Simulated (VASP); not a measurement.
OSZICAR of a VASP run on As (a7):

**OSZICAR**
```
       N       E                     dE             d eps       ncg     rms          rms(c)
RMM:   1     0.544065857142E+02    0.54407E+02   -0.22055E+03  1044   0.601E+02
RMM:   2     0.626115494288E+01   -0.48145E+02   -0.46421E+02  1044   0.129E+02
RMM:   3    -0.514049706730E+01   -0.11402E+02   -0.10474E+02  1044   0.525E+01
RMM:   4    -0.820771243724E+01   -0.30672E+01   -0.21241E+01  1044   0.283E+01
RMM:   5    -0.903141207455E+01   -0.82370E+00   -0.54754E+00  1044   0.121E+01
RMM:   6    -0.927280053965E+01   -0.24139E+00   -0.15989E+00  1044   0.612E+00
RMM:   7    -0.933313165549E+01   -0.60331E-01   -0.45880E-01  1044   0.284E+00
RMM:   8    -0.934960710351E+01   -0.16475E-01   -0.12638E-01  1044   0.142E+00
RMM:   9    -0.935367874023E+01   -0.40716E-02   -0.33639E-02  2636   0.655E-01
RMM:  10    -0.935503167332E+01   -0.13529E-02   -0.10607E-02  2508   0.286E-01
RMM:  11    -0.935520534997E+01   -0.17368E-03   -0.13753E-03  2473   0.115E-01
RMM:  12    -0.935524972693E+01   -0.44377E-04   -0.42735E-04  2322   0.489E-02    0.304E+00
RMM:  13    -0.934813936876E+01    0.71104E-02   -0.36864E-03  2380   0.548E-01    0.183E+00
RMM:  14    -0.934456669199E+01    0.35727E-02   -0.99958E-03  2682   0.937E-01    0.101E-01
RMM:  15    -0.934470719976E+01   -0.14051E-03   -0.32244E-04  2325   0.164E-01    0.250E-02
RMM:  16    -0.934474876085E+01   -0.41561E-04   -0.64983E-05  2389   0.734E-02    0.121E-02
RMM:  17    -0.934474945439E+01   -0.69354E-06   -0.81784E-06  2404   0.245E-02
   1 F= -.93447495E+01 E0= -.93446679E+01  d E =-.244763E-03
```

Problem. Which electronic solver shows in the log?

Solution. It is RMM-DIIS, from the first step on. The INCAR had ALGO = VeryFast; ALGO = Fast would have begun with Davidson steps (DAV).

Problem. Can the final energy be trusted as converged?

Solution. The calculation finished and met its thresholds. It stopped with EDIFF = 1E-6, NELM = 100 (PBE GGA, plane waves, VASP's PBE PAW potentials (set 64)).

The material is elemental As in the a7 structure. The cell was not relaxed at this level. The run is one of a series of settings (ALGO = VeryFast against the base run), some of them coarse on purpose.
